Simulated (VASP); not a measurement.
Output of a VASP run:

### OSZICAR
```
       N       E                     dE             d eps       ncg     rms          rms(c)
DAV:   1     0.413156072967E+02    0.41316E+02   -0.58001E+03  1856   0.948E+02
DAV:   2    -0.116653545646E+02   -0.52981E+02   -0.50230E+02  2472   0.199E+02
DAV:   3    -0.137938521089E+02   -0.21285E+01   -0.20959E+01  2465   0.331E+01
DAV:   4    -0.138290192520E+02   -0.35167E-01   -0.33835E-01  2495   0.420E+00
DAV:   5    -0.138298927657E+02   -0.87351E-03   -0.88943E-03  2483   0.495E-01    0.242E+01
DAV:   6    -0.136930738550E+02    0.13682E+00   -0.42005E-01  2163   0.385E+00    0.156E+01
DAV:   7    -0.137012395206E+02   -0.81657E-02   -0.13428E-01  2594   0.258E+00    0.129E+00
DAV:   8    -0.136950561763E+02    0.61833E-02   -0.33315E-02  2139   0.117E+00    0.250E-01
DAV:   9    -0.136951122830E+02   -0.56107E-04   -0.14202E-03  2342   0.332E-01    0.174E-01
DAV:  10    -0.136951160773E+02   -0.37943E-05   -0.25095E-05  2419   0.430E-02    0.762E-02
DAV:  11    -0.136951160741E+02    0.32489E-08   -0.75531E-06  2477   0.236E-02    0.438E-02
DAV:  12    -0.136951158877E+02    0.18638E-06   -0.10639E-06  2273   0.898E-03    0.135E-02
DAV:  13    -0.136951161172E+02   -0.22952E-06   -0.46679E-07  2348   0.549E-03    0.160E-03
DAV:  14    -0.136951161443E+02   -0.27099E-07   -0.21841E-08  1332   0.126E-03
   1 F= -.13695116E+02 E0= -.13695116E+02  d E =0.000000E+00
```

OUTCAR:
```
------------------------ aborting loop because EDIFF is reached ----------------------------------------
  FORCE on cell =-STRESS in cart. coord.  units (eV):
  Direction    XX          YY          ZZ          XY          YZ          ZX
  --------------------------------------------------------------------------------------
  Total       -0.0050604     -0.0050604     -0.0050604      0.0000000     -0.0000000      0.0000000
  in kB       -0.1939713     -0.1939713     -0.1939713      0.0000000     -0.0000000      0.0000000
  external PRESSURE =      -0.1939713 kB  Pullay stress =       0.0000000 kB
  volume of cell :       41.80
      direct lattice vectors                 reciprocal lattice vectors
     0.000000000  2.754493218  2.754493218    -0.181521594  0.181521594  0.181521594
     2.754493218  0.000000000  2.754493218     0.181521594 -0.181521594  0.181521594
     2.754493218  2.754493218  0.000000000     0.181521594  0.181521594 -0.181521594
  FREE ENERGIE OF THE ION-ELECTRON SYSTEM (eV)
  ---------------------------------------------------
  free  energy   TOTEN  =       -13.6951161443 eV

  energy  without entropy=      -13.6951161443  energy(sigma->0) =      -13.69511614

 total charge

# of ion       s       p       d       tot
------------------------------------------
    1        0.212   6.424   1.354   7.991
    2        1.309   2.450   0.000   3.759
--------------------------------------------------
tot          1.521   8.874   1.354  11.750
```
(Selected blocks of OUTCAR.)

### POSCAR
```
GdS
1
    0.0000000000     2.7544932184     2.7544932184
    2.7544932184     0.0000000000     2.7544932184
    2.7544932184     2.7544932184     0.0000000000
Gd S
1 1
Direct
  0.0000000000   0.0000000000   0.0000000000
  0.5000000000   0.5000000000   0.5000000000
```

Task: Reconstruct the remaining input files.

Result: Several could match; the one computed here: the input of the run itself, PBEsol GGA, plane waves, VASP's PBE PAW potentials (set 64).

KPOINTS:
```
Automatic mesh
0
Gamma
13 13 13
0 0 0
```

### INCAR
```
SYSTEM = GdS
PREC = Accurate; ENCUT = 400; LREAL = .False.
LASPH = .True.
EDIFF = 1E-7; NELM = 100; ALGO = Normal
LMAXMIX = 6
ISMEAR = -5
GGA = PS
ISIF = 2
LWAVE = .False.; LCHARG = .True.; LORBIT = 11
NEDOS = 601
```

POTCAR, in this order: Gd_3 S (PBE.64 set). Program: vasp_std.

The 4f electrons are frozen in the core of the lanthanide potential, so 4f levels, which can set the real gap, and their magnetism are missing. For a metal the tetrahedron method with Blöchl corrections gives inexact stress and forces.

The structure comes from a computed database's GdS entry (Fm-3m); how it stands against other phases isn't given here. It was relaxed first. The electron count is odd and the run is not spin-polarised, which forces a metal.
